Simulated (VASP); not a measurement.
# Rb: Rb into a neighbouring Rb vacancy, part 2 of 2

How hard is this move in Rb: Rb into a neighbouring Rb vacancy? Both ends are relaxed first, then a band of images between them.

VASP 6.6.1; PBEsol; plane waves and PAW (Rb_pv).

So far. Step 3 (Relax the start): The run ended after 5 ionic steps, 0.024 eV below its first step, once the forces on the free atoms met EDIFFG = -0.05. Step 4 (Relax the end): The run ended after 5 ionic steps, 0.024 eV below its first step, once the forces on the free atoms met EDIFFG = -0.05.

## (5) Nudged elastic band

Images on a straight line between the ends relax across the path, while springs keep them spaced along it.

INCAR

```
SYSTEM = Rb
PREC = Normal
ENCUT = 280
EDIFF = 1E-05
NELM = 120
ISMEAR = 1
SIGMA = 0.15
LREAL = Auto
ALGO = Fast
GGA = PS
NBANDS = 222
LWAVE = .FALSE.
LCHARG = .FALSE.
NCORE = 2
IMAGES = 3
SPRING = -5
IBRION = 1
POTIM = 0.3
NSW = 50
EDIFFG = -0.05
ISYM = 0
ISIF = 0
```

POSCAR

```
Rb
1.0
   16.7700000000      0.0000000000      0.0000000000
    0.0000000000     16.7700000000      0.0000000000
    0.0000000000      0.0000000000     16.7700000000
Rb
53
Direct
    0.3334423610      0.0011124846      0.0002837058
    0.6657316102      0.0010441968      0.0004069702
    0.9991061619      0.3339276794      0.0000818524
    0.0006295344      0.9998040988      0.3338396746
    0.1646460917      0.1649718903      0.1646612887
    0.3331240527      0.3326603912      0.9997192941
    0.3318963509      0.9996894212      0.3323724572
    0.4994046725      0.1675486285      0.1678757942
    0.6655189549      0.3309186860      0.9996735649
    0.6669420796      0.0000142199      0.3326619239
    0.8364649203      0.1640311232      0.1644575404
    0.0016509196      0.6670892363      0.0000990418
    0.9995754379      0.3315448485      0.3327851717
    0.1665802213      0.4987847488      0.1662187936
    0.3329057615      0.6659218924      0.9999584184
    0.0003205621      0.9998959893      0.6657195714
    0.1670896977      0.1673259795      0.5002652511
    0.3322006565      0.3338780291      0.3327105193
    0.5005970629      0.4991637045      0.1678921446
    0.6673340145      0.6660235671      0.9996100318
    0.3329251028      0.0000432089      0.6663886043
    0.4990454010      0.1677527150      0.4993066290
    0.6675876796      0.3335445584      0.3317417662
    0.8338591645      0.5009313751      0.1659654212
    0.6661519307      0.0006193984      0.6670883500
    0.8339919989      0.1662384655      0.4986931336
    0.0000571430      0.6666023340      0.3333045328
    0.1657585271      0.8333686922      0.1645211599
    0.0008232459      0.3333699192      0.6665839044
    0.1673628510      0.5004669149      0.5004345784
    0.3338320685      0.6670841555      0.3326287489
    0.4998323727      0.8342741884      0.1645837550
    0.1652578253      0.1654516414      0.8335346316
    0.3333976623      0.3324698222      0.6677887178
    0.4999985035      0.5005627744      0.5010554188
    0.6673499733      0.6665089323      0.3317297126
    0.8361606819      0.8348771782      0.1644178876
    0.4999462284      0.1661508360      0.8338188811
    0.6670425483      0.3326121938      0.6661491362
    0.8332019480      0.4990439945      0.5005377058
    0.8360325362      0.1641854518      0.8325355892
    0.0006136032      0.6693278286      0.6664403633
    0.1656076414      0.8340705111      0.4989949157
    0.1660287785      0.4997865238      0.8337027278
    0.3327284126      0.6672723846      0.6667972837
    0.4995212765      0.8323173775      0.4991535866
    0.5000833715      0.4991666048      0.8316436689
    0.6679069556      0.6671766697      0.6667749644
    0.8334474903      0.8332558343      0.4995254432
    0.8340332808      0.5001959256      0.8325722170
    0.1663372619      0.8343824643      0.8336892803
    0.4992193751      0.8329684758      0.8347111028
    0.8334342622      0.8347412295      0.8331066882
```

KPOINTS

```
Automatic mesh
0
Gamma
1 1 1
0 0 0
```

00/POSCAR

```
Rb
1.0
   16.7700000000      0.0000000000      0.0000000000
    0.0000000000     16.7700000000      0.0000000000
    0.0000000000      0.0000000000     16.7700000000
Rb
53
Direct
    0.3334423610      0.0011124846      0.0002837058
    0.6657316102      0.0010441968      0.0004069702
    0.9991061619      0.3339276794      0.0000818524
    0.0006295344      0.9998040988      0.3338396746
    0.1646460917      0.1649718903      0.1646612887
    0.3331240527      0.3326603912      0.9997192941
    0.3318963509      0.9996894212      0.3323724572
    0.4994046725      0.1675486285      0.1678757942
    0.6655189549      0.3309186860      0.9996735649
    0.6669420796      0.0000142199      0.3326619239
    0.8364649203      0.1640311232      0.1644575404
    0.0016509196      0.6670892363      0.0000990418
    0.9995754379      0.3315448485      0.3327851717
    0.1665802213      0.4987847488      0.1662187936
    0.3329057615      0.6659218924      0.9999584184
    0.0003205621      0.9998959893      0.6657195714
    0.1670896977      0.1673259795      0.5002652511
    0.3322006565      0.3338780291      0.3327105193
    0.5005970629      0.4991637045      0.1678921446
    0.6673340145      0.6660235671      0.9996100318
    0.3329251028      0.0000432089      0.6663886043
    0.4990454010      0.1677527150      0.4993066290
    0.6675876796      0.3335445584      0.3317417662
    0.8338591645      0.5009313751      0.1659654212
    0.6661519307      0.0006193984      0.6670883500
    0.8339919989      0.1662384655      0.4986931336
    0.0000571430      0.6666023340      0.3333045328
    0.1657585271      0.8333686922      0.1645211599
    0.0008232459      0.3333699192      0.6665839044
    0.1673628510      0.5004669149      0.5004345784
    0.3338320685      0.6670841555      0.3326287489
    0.4998323727      0.8342741884      0.1645837550
    0.1652578253      0.1654516414      0.8335346316
    0.3333976623      0.3324698222      0.6677887178
    0.4999985035      0.5005627744      0.5010554188
    0.6673499733      0.6665089323      0.3317297126
    0.8361606819      0.8348771782      0.1644178876
    0.4999462284      0.1661508360      0.8338188811
    0.6670425483      0.3326121938      0.6661491362
    0.8332019480      0.4990439945      0.5005377058
    0.8360325362      0.1641854518      0.8325355892
    0.0006136032      0.6693278286      0.6664403633
    0.1656076414      0.8340705111      0.4989949157
    0.1660287785      0.4997865238      0.8337027278
    0.3327284126      0.6672723846      0.6667972837
    0.4995212765      0.8323173775      0.4991535866
    0.5000833715      0.4991666048      0.8316436689
    0.6679069556      0.6671766697      0.6667749644
    0.8334474903      0.8332558343      0.4995254432
    0.8340332808      0.5001959256      0.8325722170
    0.1663372619      0.8343824643      0.8336892803
    0.4992193751      0.8329684758      0.8347111028
    0.8334342622      0.8347412295      0.8331066882
```

01/POSCAR

```
Rb
1.0
   16.7700000000      0.0000000000      0.0000000000
    0.0000000000     16.7700000000      0.0000000000
    0.0000000000      0.0000000000     16.7700000000
Rb
53
Direct
    0.3331435780      0.0013771658      0.0005232678
    0.6658032404      0.0009017580      0.0003634027
    0.9998135252      0.3338244541      0.0004839294
    0.0006831190      1.0001130601      0.3333592919
    0.1238217378      0.1240541040      0.1238569538
    0.3324952689      0.3326704620      0.9998791445
    0.3317199305      1.0002266282      0.3324416327
    0.4996619578      0.1674562236      0.1672769586
    0.6663821114      0.3316207739      0.9994495616
    0.6666779172      0.0000586166      0.3324463556
    0.8357073364      0.1646215772      0.1651939111
    0.0015395862      0.6663531113      0.0002179573
    0.9996872536      0.3318404858      0.3326320807
    0.1668077065      0.4988698336      0.1667823229
    0.3333340787      0.6658384518      1.0001210430
    0.0001133936      0.9999133284      0.6657002252
    0.1672915166      0.1670450552      0.5002174192
    0.3322706805      0.3332550134      0.3324606475
    0.5002157848      0.4990583329      0.1673330106
    0.6671351594      0.6661696884      0.9995132450
    0.3329941363     -0.0000893829      0.6666235353
    0.4990890489      0.1674098288      0.4991995953
    0.6672090788      0.3331648704      0.3321525628
    0.8335526640      0.5004052953      0.1662484721
    0.6663864208      0.0002419915      0.6665741543
    0.8340810591      0.1663507956      0.4984852152
    0.0002076666      0.6665677359      0.3329463238
    0.1660685319      0.8332684683      0.1650428539
    0.0003593242      0.3336357755      0.6664115929
    0.1669496828      0.5003505816      0.5001160758
    0.3337848761      0.6668551774      0.3328162067
    0.4997257504      0.8340512277      0.1652574916
    0.1653915214      0.1655970133      0.8333983352
    0.3334071222      0.3327116829      0.6673133687
    0.5000660674      0.4999014398      0.5005159643
    0.6671817592      0.6662411454      0.3322511557
    0.8356442906      0.8347541294      0.1647249224
    0.4997509184      0.1664303122      0.8333019982
    0.6676519136      0.3328182041      0.6661042910
    0.8334322810      0.4993042674      0.4999064664
    0.8357258984      0.1648722341      0.8328126357
    0.0002579848      0.6688716595      0.6662737406
    0.1659899652      0.8340124318      0.4989770274
    0.1659830182      0.4996709647      0.8334351043
    0.3332056834      0.6671173944      0.6668312561
    0.4995713485      0.8326947466      0.4990535066
    0.5002198058      0.4995291739      0.8320080390
    0.6675067479      0.6669196398      0.6665594280
    0.8333252492      0.8333160290      0.4993610129
    0.8342270544      0.5002033009      0.8328419769
    0.1665758609      0.8341493908      0.8340910289
    0.4992540444      0.8330667097      0.8343827378
    0.8334578811      0.8341617186      0.8332600649
```

02/POSCAR

```
Rb
1.0
   16.7700000000      0.0000000000      0.0000000000
    0.0000000000     16.7700000000      0.0000000000
    0.0000000000      0.0000000000     16.7700000000
Rb
53
Direct
    0.3328447950      0.0016418470      0.0007628298
    0.6658748705      0.0007593192      0.0003198352
    1.0005208885      0.3337212288      0.0008860064
    0.0007367036      1.0004220214      0.3328789092
    0.0829973840      0.0831363178      0.0830526189
    0.3318664850      0.3326805328      1.0000389949
    0.3315435102      1.0007638351      0.3325108081
    0.4999192431      0.1673638186      0.1666781229
    0.6672452679      0.3323228619      0.9992255584
    0.6664137548      0.0001030134      0.3322307872
    0.8349497524      0.1652120313      0.1659302818
    0.0014282529      0.6656169862      0.0003368728
    0.9997990692      0.3321361230      0.3324789898
    0.1670351917      0.4989549184      0.1673458522
    0.3337623959      0.6657550112      1.0002836676
   -0.0000937749      0.9999306674      0.6656808789
    0.1674933356      0.1667641308      0.5001695872
    0.3323407045      0.3326319976      0.3322107758
    0.4998345066      0.4989529614      0.1667738766
    0.6669363042      0.6663158097      0.9994164581
    0.3330631698     -0.0002219747      0.6668584663
    0.4991326968      0.1670669427      0.4990925616
    0.6668304781      0.3327851825      0.3325633595
    0.8332461636      0.4998792154      0.1665315230
    0.6666209110     -0.0001354154      0.6660599586
    0.8341701193      0.1664631256      0.4982772968
    0.0003581902      0.6665331378      0.3325881148
    0.1663785368      0.8331682444      0.1655645479
   -0.0001045974      0.3339016318      0.6662392813
    0.1665365147      0.5002342484      0.4997975732
    0.3337376837      0.6666261993      0.3330036645
    0.4996191282      0.8338282669      0.1659312282
    0.1655252175      0.1657423852      0.8332620389
    0.3334165822      0.3329535436      0.6668380196
    0.5001336312      0.4992401051      0.4999765098
    0.6670135450      0.6659733585      0.3327725988
    0.8351278994      0.8346310807      0.1650319572
    0.4995556085      0.1667097884      0.8327851154
    0.6682612790      0.3330242144      0.6660594458
    0.8336626141      0.4995645402      0.4992752270
    0.8354192607      0.1655590164      0.8330896822
   -0.0000976336      0.6684154904      0.6661071179
    0.1663722889      0.8339543526      0.4989591391
    0.1659372579      0.4995554056      0.8331674808
    0.3336829543      0.6669624042      0.6668652285
    0.4996214205      0.8330721158      0.4989534265
    0.5003562402      0.4998917431      0.8323724092
    0.6671065402      0.6666626099      0.6663438916
    0.8332030081      0.8333762236      0.4991965826
    0.8344208279      0.5002106762      0.8331117368
    0.1668144600      0.8339163172      0.8344927776
    0.4992887137      0.8331649435      0.8340543729
    0.8334815000      0.8335822078      0.8334134416
```

03/POSCAR

```
Rb
1.0
   16.7700000000      0.0000000000      0.0000000000
    0.0000000000     16.7700000000      0.0000000000
    0.0000000000      0.0000000000     16.7700000000
Rb
53
Direct
    0.3325460121      0.0019065282      0.0010023917
    0.6659465007      0.0006168805      0.0002762676
    1.0012282518      0.3336180035      0.0012880835
    0.0007902883      1.0007309827      0.3323985264
    0.0421730301      0.0422185315      0.0422482841
    0.3312377012      0.3326906036      1.0001988452
    0.3313670898      1.0013010421      0.3325799836
    0.5001765284      0.1672714137      0.1660792872
    0.6681084244      0.3330249498      0.9990015551
    0.6661495924      0.0001474102      0.3320152189
    0.8341921685      0.1658024854      0.1666666524
    0.0013169196      0.6648808612      0.0004557884
    0.9999108848      0.3324317603      0.3323258988
    0.1672626769      0.4990400032      0.1679093814
    0.3341907131      0.6656715707      1.0004462921
   -0.0003009434      0.9999480065      0.6656615326
    0.1676951546      0.1664832065      0.5001217552
    0.3324107284      0.3320089819      0.3319609040
    0.4994532285      0.4988475898      0.1662147427
    0.6667374490      0.6664619310      0.9993196712
    0.3331322032     -0.0003545665      0.6670933973
    0.4991763446      0.1667240566      0.4989855280
    0.6664518773      0.3324054946      0.3329741561
    0.8329396632      0.4993531356      0.1668145739
    0.6668554012     -0.0005128223      0.6655457629
    0.8342591795      0.1665754557      0.4980693784
    0.0005087139      0.6664985397      0.3322299059
    0.1666885416      0.8330680205      0.1660862419
   -0.0005685191      0.3341674880      0.6660669698
    0.1661233465      0.5001179151      0.4994790707
    0.3336904913      0.6663972212      0.3331911223
    0.4995125059      0.8336053061      0.1666049649
    0.1656589136      0.1658877570      0.8331257426
    0.3334260421      0.3331954043      0.6663626704
    0.5002011951      0.4985787704      0.4994370552
    0.6668453308      0.6657055716      0.3332940420
    0.8346115082      0.8345080320      0.1653389921
    0.4993602986      0.1669892646      0.8322682325
    0.6688706444      0.3332302247      0.6660146007
    0.8338929472      0.4998248131      0.4986439876
    0.8351126230      0.1662457987      0.8333667288
   -0.0004532520      0.6679593213      0.6659404952
    0.1667546126      0.8338962734      0.4989412508
    0.1658914975      0.4994398465      0.8328998572
    0.3341602251      0.6668074140      0.6668992008
    0.4996714925      0.8334494849      0.4988533464
    0.5004926745      0.5002543122      0.8327367794
    0.6667063326      0.6664055800      0.6661283551
    0.8330807671      0.8334364182      0.4990321522
    0.8346146014      0.5002180516      0.8333814966
    0.1670530590      0.8336832437      0.8348945262
    0.4993233831      0.8332631774      0.8337260079
    0.8335051190      0.8330026970      0.8335668184
```

04/POSCAR

```
Rb
1.0
   16.7700000000      0.0000000000      0.0000000000
    0.0000000000     16.7700000000      0.0000000000
    0.0000000000      0.0000000000     16.7700000000
Rb
53
Direct
    0.3322472291      0.0021712094      0.0012419537
    0.6660181308      0.0004744417      0.0002327001
    1.0019356151      0.3335147782      0.0016901605
    0.0008438729      1.0010399440      0.3319181437
    0.0013486762      0.0013007452      0.0014439492
    0.3306089173      0.3327006744      1.0003586956
    0.3311906694      1.0018382491      0.3326491590
    0.5004338137      0.1671790088      0.1654804516
    0.6689715809      0.3337270377      0.9987775518
    0.6658854300      0.0001918069      0.3317996506
    0.8334345846      0.1663929394      0.1674030231
    0.0012055862      0.6641447361      0.0005747039
    1.0000227005      0.3327273976      0.3321728078
    0.1674901621      0.4991250880      0.1684729107
    0.3346190303      0.6655881301      1.0006089167
   -0.0005081119      0.9999653456      0.6656421864
    0.1678969735      0.1662022822      0.5000739233
    0.3324807524      0.3313859662      0.3317110322
    0.4990719504      0.4987422182      0.1656556087
    0.6665385939      0.6666080523      0.9992228844
    0.3332012367     -0.0004871583      0.6673283283
    0.4992199925      0.1663811704      0.4988784943
    0.6660732765      0.3320258066      0.3333849527
    0.8326331627      0.4988270558      0.1670976248
    0.6670898913     -0.0008902292      0.6650315672
    0.8343482397      0.1666877858      0.4978614600
    0.0006592375      0.6664639416      0.3318716969
    0.1669985464      0.8329677966      0.1666079359
   -0.0010324407      0.3344333443      0.6658946582
    0.1657101783      0.5000015819      0.4991605681
    0.3336432989      0.6661682431      0.3333785801
    0.4994058836      0.8333823454      0.1672787015
    0.1657926097      0.1660331289      0.8329894462
    0.3334355020      0.3334372650      0.6658873213
    0.5002687590      0.4979174358      0.4988976007
    0.6666771167      0.6654377847      0.3338154851
    0.8340951169      0.8343849832      0.1656460269
    0.4991649886      0.1672687408      0.8317513496
    0.6694800097      0.3334362350      0.6659697555
    0.8341232802      0.5000850860      0.4980127482
    0.8348059852      0.1669325810      0.8336437753
   -0.0008088704      0.6675031522      0.6657738725
    0.1671369364      0.8338381941      0.4989233625
    0.1658457372      0.4993242874      0.8326322337
    0.3346374959      0.6666524238      0.6669331732
    0.4997215645      0.8338268540      0.4987532664
    0.5006291088      0.5006168813      0.8331011495
    0.6663061249      0.6661485501      0.6659128187
    0.8329585260      0.8334966129      0.4988677219
    0.8348083750      0.5002254269      0.8336512565
    0.1672916581      0.8334501702      0.8352962748
    0.4993580524      0.8333614113      0.8333976429
    0.8335287379      0.8324231861      0.8337201951
```

PAW data sets: Rb_pv (PBE family, release 64).

Launch:

```sh
mpirun -np 6 vasp_gam
```

It took 3.6 min on 6 MPI ranks of Intel Xeon 6975P-C (Granite Rapids), shared host; peak memory 3.1 GiB.

Images along the path:

| image | path (A) | energy (eV) | Rb5: x, y, z (Å) |
| --- | --- | --- | --- |
| 0 | 0.000 | 0.0000 | 2.761, 2.767, 2.761 |
| 1 | 1.231 | -0.0015 | 2.089, 2.090, 2.086 |
| 2 | 2.456 | 0.0396 | 1.398, 1.392, 1.390 |
| 3 | 3.681 | -0.0017 | 0.700, 0.696, 0.695 |
| 4 | 4.912 | 0.0014 | 0.023, 0.022, 0.024 |

Numbers from this step:

* electronic cycles: 50
* path length (all atoms, rigid shifts included): 4.912 Å
* barrier: 0.03963 eV
* barrier in the reverse direction: 0.03828 eV
* barrier from a spline through the images: 0.03963 eV
* reaction energy: 0.001353 eV

What the program prints for this run, and its count of cycles, belong to image 1; the force that counts for the threshold is the band's, across the path.

## (6) Outcome

```yaml
hop: Rb into a neighbouring Rb vacancy
barrier: 0.0396 eV
barrier_in_the_reverse_direction: 0.0383 eV
barrier_from_a_spline_through_the_images: 0.0396 eV
reaction_energy: 0.00135 eV
path_length_all_atoms_rigid_shifts_included: 4.91 Å
```

The barrier is 0.04 eV forwards and 0.04 eV backwards. A barrier this low is not resolved by the force threshold of the band. Both ends are alike and an image sits at the midpoint, which is the saddle if the path is symmetric. The band met its force threshold after 9 steps. Cell and mesh are small and were not tested. The band started on a straight line, so other routes may lie lower.

[Lines on the potential files, build, host, timing and source positions are cut from VASP's logs without a mark.]

[Logs are printed without paths, hosts, clocks, repeated set-up lines and the standing remarks that a program may print on its own settings, such as how far it seeks lower states.]

[Hosts, paths, dates, database ids (printed as entryN), source tags and the programs' standing remarks are cut or masked in the printed files.]

[Runs that stopped without an error message from VASP are left out.]
